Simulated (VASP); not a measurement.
# Mg3WSe2 (an interface model) (v_r1.s) in VASP: a series of runs

Runs on Mg3WSe2 (an interface model) (v_r1.s). Level: PBEsol+D4. Tasks: single point, relaxation of the atoms.

All numbers are computed with VASP 6.6.1; they aren't measurements. Logs are shortened: lines on timing, memory, paths and dates and some standing lists are left out, and cuts for length are marked.

## 1. The cell of the first run

The cell holds layers of an interface, 6 atoms: a = 3.250 Å, b = 3.250 Å, c = 25.397 Å, α = 90.00°, β = 90.00°, γ = 120.00°.

## 2. Single point, PBEsol+D4

INCAR reads:

```
  PREC = Accurate
  ENCUT = 520
  EDIFF = 1E-6
  ISMEAR = 1
  SIGMA = 0.1
  LREAL = F
  LASPH = T
  NELM = 120
  ALGO = Normal
  ISIF = 2
  LWAVE = F
  LCHARG = T
  LDIPOL = T
  IDIPOL = 3
  DIPOL = 0.5 0.5 0.513
  GGA = PS
  IVDW = 13
  LELF = T
  LVHAR = T
  LVACPOTAV = T
  NBANDS = 25
  GGA_COMPAT = F
  NELMDL = -8
```

KPOINTS reads:

```
Automatic mesh
0
Gamma
  8 8 1
```

POSCAR reads:

```
Mg3WSe2
1.0
    3.2499140245      0.0000000000      0.0000000000
   -1.6249570122      2.8145081053      0.0000000000
    0.0000000000      0.0000000000     25.3967271055
Mg Se W
3 2 1
Direct
    0.6666666667      0.3333333333      0.2756260667
    0.3333333333      0.6666666667      0.3765331703
    0.6666666667      0.3333333333      0.4751449823
    0.6666666667      0.3333333333      0.5838301956
    0.6666666667      0.3333333333      0.7166014721
    0.3333333333      0.6666666667      0.6504348374
```

Potentials or basis: VASP PAW PBE potentials, release 64 (Mg, Se, W_sv).

On the command line:

```sh
cat potpaw_PBE.64/Mg/POTCAR potpaw_PBE.64/Se/POTCAR potpaw_PBE.64/W_sv/POTCAR > POTCAR
mpirun -np 1 vasp_std > vasp.out
```

OUTCAR:

```text
PREC = Accurate
   ENCUT = 520
   EDIFF = 1E-6
   ISMEAR = 1
   LREAL = F
   LASPH = T
   NELM = 120
   ISIF = 2
   GGA = PS
   IVDW = 13
   NELMDL = -8

 ion  position               nearest neighbor table
   1  0.667  0.333  0.276-   2 3.18   2 3.18   2 3.18
   2  0.333  0.667  0.377-   3 3.13   3 3.13   3 3.13   1 3.18   1 3.18   1 3.18
   3  0.667  0.333  0.475-   4 2.76   2 3.13   2 3.13   2 3.13
   4  0.667  0.333  0.584-   6 2.53   6 2.53   6 2.53   3 2.76
   5  0.667  0.333  0.717-   6 2.52   6 2.52   6 2.52
   6  0.333  0.667  0.650-   5 2.52   5 2.52   5 2.52   4 2.53   4 2.53   4 2.53

  LATTYP: Found a hexagonal cell.
 ALAT       =     3.2499140245
 C/A-ratio  =     7.8145842979

  Lattice vectors:

 A1 = (   3.2499140245,   0.0000000000,   0.0000000000)
 A2 = (  -1.6249570122,   2.8145081053,   0.0000000000)
 A3 = (   0.0000000000,   0.0000000000,  25.3967271055)

Analysis of symmetry for initial positions (statically):
=====================================================================
 Subroutine PRICEL returns:
 Original cell was already a primitive cell.

 Routine SETGRP: Setting up the symmetry group for a
 hexagonal supercell.

 Subroutine GETGRP returns: Found  6 space group operations
 (whereof  6 operations were pure point group operations)
 out of a pool of 24 trial point group operations.

The static configuration has the point symmetry C_3v.

Analysis of symmetry for dynamics (positions and initial velocities):
=====================================================================
 Subroutine PRICEL returns:
 Original cell was already a primitive cell.

 Routine SETGRP: Setting up the symmetry group for a
 hexagonal supercell.

 Subroutine GETGRP returns: Found  6 space group operations
 (whereof  6 operations were pure point group operations)
 out of a pool of 24 trial point group operations.

The dynamic configuration has the point symmetry C_3v.

 Subroutine INISYM returns: Found  6 space group operations
 (whereof  6 operations are pure point group operations),
 and found     1 'primitive' translations

----------------------------------------------------------------------------------------

                                     Primitive cell

  volume of cell :     232.3016

  direct lattice vectors                    reciprocal lattice vectors
[... 86 lines left out ...]
   ISIF   =      2    stress and relaxation
   ISYM   =      2    0-nonsym 1-usesym 2-fastsym
   POTIM  = 0.5000    time-step for ionic-motion
   TEBEG  =    0.0;   TEEND  =   0.0 temperature during run
   PSTRESS=    0.0 pullay stress
   NELECT =      32.0000    total number of electrons
   NUPDOWN=      -1.0000    fix difference up-down
   EMIN   =  10.00;   EMAX   =-10.00  energy-range for DOS
   EFERMI =   0.00;   METHOD = LEGACY
   ISMEAR =     1;   SIGMA  =   0.10  broadening in eV -4-tet -1-fermi 0-gaus
   EFERMI_NEDOS =   21; number of points for ismear=-14 and -15
   IALGO  =     38    algorithm
   IMIX   =      4    mixing-type and parameters
     AMIX     =   0.40;   BMIX     =  1.00
     AMIX_MAG =   1.60;   BMIX_MAG =  1.00
  volume/ion in A,a.u.               =      38.72       261.27
  Fermi-wavevector in a.u.,A,eV,Ry     =   0.845488  1.597741  9.726124  0.714850
  Thomas-Fermi vector in A             =   1.960684
   LORBIT       =      0    0 simple, 1 ext, 2 COOP (PROOUT), +10 PAW based schemes
   GGA     = PS    functional components
   LHFCALC =     F    Hartree Fock is set to
   AEXX    =    0.0000 exact exchange contribution
   IVDW    =    13    specifies the selected vdW correction
   LEPSILON=     F    determine dielectric tensor
   LRPA    =     F    only Hartree local field effects (RPA)
 non-spin polarized calculation
 Methfessel and Paxton  Order N= 1 SIGMA  =   0.10
  energy-cutoff  :      520.00
  volume of cell :      232.30
 maximum number of plane-waves:      6312
   NGX = 13   NGY = 13   NGZ = 95

 dipolmoment           0.000000      0.000000     -0.004821 electrons x Angstroem

 number of electron      32.0000002 magnetization

 dipolmoment           0.000000      0.000000      0.017648 electrons x Angstroem

 Free energy of the ion-electron system (eV)
  ---------------------------------------------------
  ext. energy  EPLUGINS =         0.00000000
  ---------------------------------------------------
  free energy    TOTEN  =       -27.85825734 eV

  energy without entropy =      -27.85406489  energy(sigma->0) =      -27.85685986

 E-fermi :   1.1447     XC(G=0):  -5.8911

 val. band max:        1.1318441193   @ k =   0.1250   0.1250   0.0000
 cond. band min:       1.1818837900   @ k =   0.2500   0.2500   0.0000
 fundamental gap:      0.0500396708
 Fermi energy:         1.1447391675

 k-point     1 :       0.0000    0.0000    0.0000
  band No.  band energies     occupation
      1     -74.1830      2.00000
      2     -38.4738      2.00000
      3     -38.2941      2.00000
      4     -38.2941      2.00000
      5     -15.3708      2.00000
      6     -14.1017      2.00000
[... 269 lines left out ...]
     24       4.1024      0.00000
     25       4.7300      0.00000

------------------------ aborting loop because EDIFF is reached ----------------------------------------

  DFT-D4 for vdW energy calculation

  Edisp (eV):   -0.92186

  FORCE on cell =-STRESS in cart. coord.  units (eV):
  Direction    XX          YY          ZZ          XY          YZ          ZX
  --------------------------------------------------------------------------------------
  -------------------------------------------------------------------------------------
  Total      -0.34665    -0.34665    -0.02277    -0.00000    -0.00000     0.00000
  in kB      -2.39085    -2.39085    -0.15701    -0.00000    -0.00000     0.00000
  external pressure =       -1.65 kB  Pullay stress =        0.00 kB

 VOLUME and BASIS-vectors are now :
 -----------------------------------------------------------------------------
  energy-cutoff  :      520.00
  volume of cell :      232.30
      direct lattice vectors                 reciprocal lattice vectors
     3.249914025  0.000000000  0.000000000     0.307700448  0.177650936  0.000000000
    -1.624957012  2.814508105  0.000000000     0.000000000  0.355301873  0.000000000
     0.000000000  0.000000000 25.396727105     0.000000000  0.000000000  0.039375152

 POSITION                                       TOTAL-FORCE (eV/Angst)
 -----------------------------------------------------------------------------------
      1.62496      0.93817      7.00000        -0.000000      0.000000      0.045781
     -0.00000      1.87634      9.56271        -0.000000      0.000000      0.002245
      1.62496      0.93817     12.06713        -0.000000      0.000000     -0.051991
      1.62496      0.93817     14.82738        -0.000000     -0.000000     -0.063703
      1.62496      0.93817     18.19933         0.000000      0.000000      0.063319
     -0.00000      1.87634     16.51892         0.000000     -0.000000      0.004348
 -----------------------------------------------------------------------------------
    total drift:                                0.000000     -0.000000     -0.000102

  FREE ENERGIE OF THE ION-ELECTRON SYSTEM (eV)
  ---------------------------------------------------
  free  energy   TOTEN  =       -28.7801125674 eV

  energy  without entropy=      -28.7759201152  energy(sigma->0) =      -28.77871508

 vacuum level on the upper side and lower side of the slab         4.912         4.561
```

OSZICAR:

```text
N       E                     dE             d eps       ncg     rms          rms(c)
DAV:   1     0.174717122055E+03    0.17472E+03   -0.14609E+04   580   0.101E+03
DAV:   2    -0.120952307603E+02   -0.18681E+03   -0.17330E+03   642   0.214E+02
DAV:   3    -0.284721894877E+02   -0.16377E+02   -0.16036E+02   663   0.582E+01
[... 22 lines left out ...]
DAV:  26    -0.278582401572E+02   -0.19447E-04   -0.33713E-06   510   0.926E-03    0.937E-03
DAV:  27    -0.278582427002E+02   -0.25430E-05   -0.54503E-06   518   0.123E-02    0.543E-03
DAV:  28    -0.278582535370E+02   -0.10837E-04   -0.75215E-06   526   0.141E-02    0.153E-03
DAV:  29    -0.278582565392E+02   -0.30022E-05   -0.24627E-06   584   0.612E-03    0.101E-03
DAV:  30    -0.278582573417E+02   -0.80248E-06   -0.20441E-07   362   0.204E-03
   1 F= -.28780113E+02 E0= -.28778715E+02  d E =-.419245E-02
```

Run time: 2.8 min. Hardware: 1 thread of Intel Xeon Platinum 8375C at 2.90GHz (Ice Lake), shared host; peak memory 0.35 GiB.

Results:

```yaml
Free_energy: -28.7801 eV
Largest_force: 0.064 eV/Å
Band_gap_on_the_k_mesh: zero (band 16 reaches 1.18 eV, above the bottom of band 17 at 1.08 eV)
Dispersion_energy_per_atom: -0.154 eV
```

Forces in eV/Å, atoms in the order of the input:
```
Mg   0.000  0.000  0.046
Mg   0.000  0.000  0.002
Mg   0.000  0.000 -0.052
Se   0.000  0.000 -0.064
Se   0.000  0.000  0.063
W    0.000  0.000  0.004
```

Caveat: the PAW data sets were made with another functional, which shifts forces and pressure a little; spin-orbit coupling is left out, which moves the levels of the heavy elements.

[end of part 1 of 2]
